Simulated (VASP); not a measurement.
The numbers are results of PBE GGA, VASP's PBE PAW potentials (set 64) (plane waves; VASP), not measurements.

VASP ran on this input.

**POSCAR**
```
Na2S
1.0
  0.0000000000   3.2700000000   3.2700000000
  3.2700000000   0.0000000000   3.2700000000
  3.2700000000   3.2700000000   0.0000000000
Na S
2 1
Cart
  1.6350000000   1.6350000000   1.6350000000
  4.9050000000   4.9050000000   4.9050000000
  0.0000000000   0.0000000000   0.0000000000
```

File KPOINTS:
```
Automatic mesh
0
Gamma
6 6 6
0 0 0
```

### INCAR
```
SYSTEM=Na2S
PREC=Accurate; ENCUT=400; LREAL=.FALSE.
LASPH=.TRUE.
EDIFF=1E-6; NELM=100; ALGO=Normal
ISMEAR=0; SIGMA=0.05
GGA=PE
IBRION=2; NSW=60; ISIF=3
EDIFFG=-0.01
LWAVE=.FALSE.; LCHARG=.FALSE.
```

POTCAR, in this order: Na_pv S (PBE.64 set). Program: vasp_std.

What VASP printed:

OSZICAR:
```
       N       E                     dE             d eps       ncg     rms          rms(c)
DAV:   1     0.132665622741E+03    0.13267E+03   -0.94991E+03   448   0.126E+03
DAV:   2    -0.780141301916E+00   -0.13345E+03   -0.13101E+03   484   0.334E+02
DAV:   3    -0.106665986350E+02   -0.98865E+01   -0.98494E+01   550   0.947E+01
DAV:   4    -0.108212168583E+02   -0.15462E+00   -0.15453E+00   538   0.129E+01
DAV:   5    -0.108249205997E+02   -0.37037E-02   -0.37034E-02   572   0.190E+00    0.369E+00
DAV:   6    -0.100166556028E+02    0.80826E+00   -0.17929E+00   512   0.665E+00    0.299E+00
DAV:   7    -0.996372830966E+01    0.52927E-01   -0.23781E-01   492   0.244E+00    0.194E+00
DAV:   8    -0.997261229718E+01   -0.88840E-02   -0.17194E-02   454   0.126E+00    0.553E-01
DAV:   9    -0.997266061933E+01   -0.48322E-04   -0.53566E-04   592   0.203E-01    0.403E-01
DAV:  10    -0.997443593280E+01   -0.17753E-02   -0.33738E-03   448   0.365E-01    0.113E-01
DAV:  11    -0.997448500166E+01   -0.49069E-04   -0.12716E-04   502   0.106E-01    0.122E-02
DAV:  12    -0.997450512017E+01   -0.20119E-04   -0.38840E-05   448   0.366E-02    0.542E-03
DAV:  13    -0.997450546226E+01   -0.34208E-06   -0.53013E-06   544   0.123E-02
   1 F= -.99745055E+01 E0= -.99745055E+01  d E =-.997451E+01
       N       E                     dE             d eps       ncg     rms          rms(c)
DAV:   1    -0.997647707982E+01   -0.19720E-02   -0.44363E-02   544   0.367E+00    0.289E-01
DAV:   2    -0.997512248150E+01    0.13546E-02   -0.22331E-03   544   0.571E-01    0.130E-01
DAV:   3    -0.997480884025E+01    0.31364E-03   -0.54221E-04   526   0.330E-01    0.558E-02
DAV:   4    -0.997477013929E+01    0.38701E-04   -0.19783E-05   510   0.350E-02    0.231E-02
DAV:   5    -0.997476328301E+01    0.68563E-05   -0.94855E-07   304   0.909E-03    0.786E-03
DAV:   6    -0.997476295105E+01    0.33196E-06   -0.31909E-07   224   0.110E-02
   2 F= -.99747630E+01 E0= -.99747630E+01  d E =-.257489E-03
       N       E                     dE             d eps       ncg     rms          rms(c)
DAV:   1    -0.997508065058E+01   -0.31737E-03   -0.70415E-03   544   0.146E+00    0.114E-01
DAV:   2    -0.997486908404E+01    0.21157E-03   -0.35330E-04   544   0.227E-01    0.516E-02
DAV:   3    -0.997481858535E+01    0.50499E-04   -0.85824E-05   526   0.131E-01    0.225E-02
DAV:   4    -0.997481132169E+01    0.72637E-05   -0.30250E-06   382   0.140E-02    0.892E-03
DAV:   5    -0.997480979355E+01    0.15281E-05   -0.23672E-07   224   0.619E-03    0.301E-03
DAV:   6    -0.997480967935E+01    0.11421E-06   -0.48525E-08   224   0.334E-03
   3 F= -.99748097E+01 E0= -.99748097E+01  d E =-.304217E-03
```

File OUTCAR:
```
------------------------ aborting loop because EDIFF is reached ----------------------------------------
  FORCE on cell =-STRESS in cart. coord.  units (eV):
  Direction    XX          YY          ZZ          XY          YZ          ZX
  --------------------------------------------------------------------------------------
  Total        0.0181804      0.0181804      0.0181804     -0.0000000     -0.0000000      0.0000000
  in kB        0.4142245      0.4142245      0.4142245     -0.0000000     -0.0000000      0.0000000
  external PRESSURE =       0.4142245 kB  Pullay stress =       0.0000000 kB
  volume of cell :       70.32
      direct lattice vectors                 reciprocal lattice vectors
     0.000000000  3.276044426  3.276044426    -0.152623083  0.152623083  0.152623083
     3.276044426 -0.000000000  3.276044426     0.152623083 -0.152623083  0.152623083
     3.276044426  3.276044426 -0.000000000     0.152623083  0.152623083 -0.152623083
 POSITION                                       TOTAL-FORCE (eV/Angst)
 -----------------------------------------------------------------------------------
      1.63802      1.63802      1.63802         0.000000      0.000000     -0.000000
      4.91407      4.91407      4.91407        -0.000000     -0.000000     -0.000000
      0.00000      0.00000      0.00000         0.000000     -0.000000      0.000000
 -----------------------------------------------------------------------------------
    total drift:                                0.000000     -0.000000      0.000000
  FREE ENERGIE OF THE ION-ELECTRON SYSTEM (eV)
  ---------------------------------------------------
  free  energy   TOTEN  =        -9.9748096793 eV

  energy  without entropy=       -9.9748096793  energy(sigma->0) =       -9.97480968

 reached required accuracy - stopping structural energy minimisation
```
(Selected blocks of OUTCAR.)

CONTCAR:
```
Na2S
   1.00000000000000
     0.0000000000000000    3.2760444256461589    3.2760444256461589
     3.2760444256461589   -0.0000000000000000    3.2760444256461589
     3.2760444256461589    3.2760444256461589   -0.0000000000000000
  Na              S
     2     1
Direct
     0.2500000000000000    0.2500000000000000    0.2500000000000000
     0.7500000000000000    0.7500000000000000    0.7500000000000000
     0.0000000000000000    0.0000000000000000    0.0000000000000000
```

File OUTCAR:
```
 val. band max:        0.1671723345   @ k =   0.0000   0.0000   0.0000

 cond. band min:       2.6342232629   @ k =   0.0000   0.0000   0.0000


 Fermi energy:         0.4773730885

 k-point     1 :       0.0000    0.0000    0.0000
  band No.  band energies     occupation
      1     -22.0828      2.00000
      2     -22.0828      2.00000
      3     -22.0828      2.00000
      4     -22.0299      2.00000
      5     -22.0299      2.00000
      6     -22.0299      2.00000
      7      -9.9682      2.00000
      8       0.1672      2.00000
      9       0.1672      2.00000
     10       0.1672      2.00000
     11       2.6342      0.00000
     12       7.8905      0.00000
     13       7.8905      0.00000
     14       7.8905      0.00000

 k-point     2 :       0.1667    0.0000    0.0000
  band No.  band energies     occupation
      1     -22.0807      2.00000
      2     -22.0796      2.00000
      3     -22.0796      2.00000
      4     -22.0355      2.00000
      5     -22.0338      2.00000
      6     -22.0338      2.00000
      7      -9.9097      2.00000
      8      -0.4129      2.00000
      9       0.1328      2.00000
     10       0.1328      2.00000
     11       3.3942      0.00000
     12       7.5157      0.00000
     13       7.9893      0.00000
     14       7.9893      0.00000

 k-point     3 :       0.3333    0.0000    0.0000
  band No.  band energies     occupation
      1     -22.0737      2.00000
      2     -22.0703      2.00000
      3     -22.0703      2.00000
      4     -22.0482      2.00000
      5     -22.0440      2.00000
      6     -22.0440      2.00000
      7      -9.7887      2.00000
      8      -1.1694      2.00000
      9       0.0671      2.00000
     10       0.0671      2.00000
     11       4.4893      0.00000
     12       6.8957      0.00000
     13       7.5504      0.00000
     14       7.5504      0.00000

 k-point     4 :       0.5000    0.0000    0.0000
  band No.  band energies     occupation
...
```

The compound is Na2S in the antifluorite structure. This run relaxes it. Symmetry was kept, so distortions that lower it aren't found.
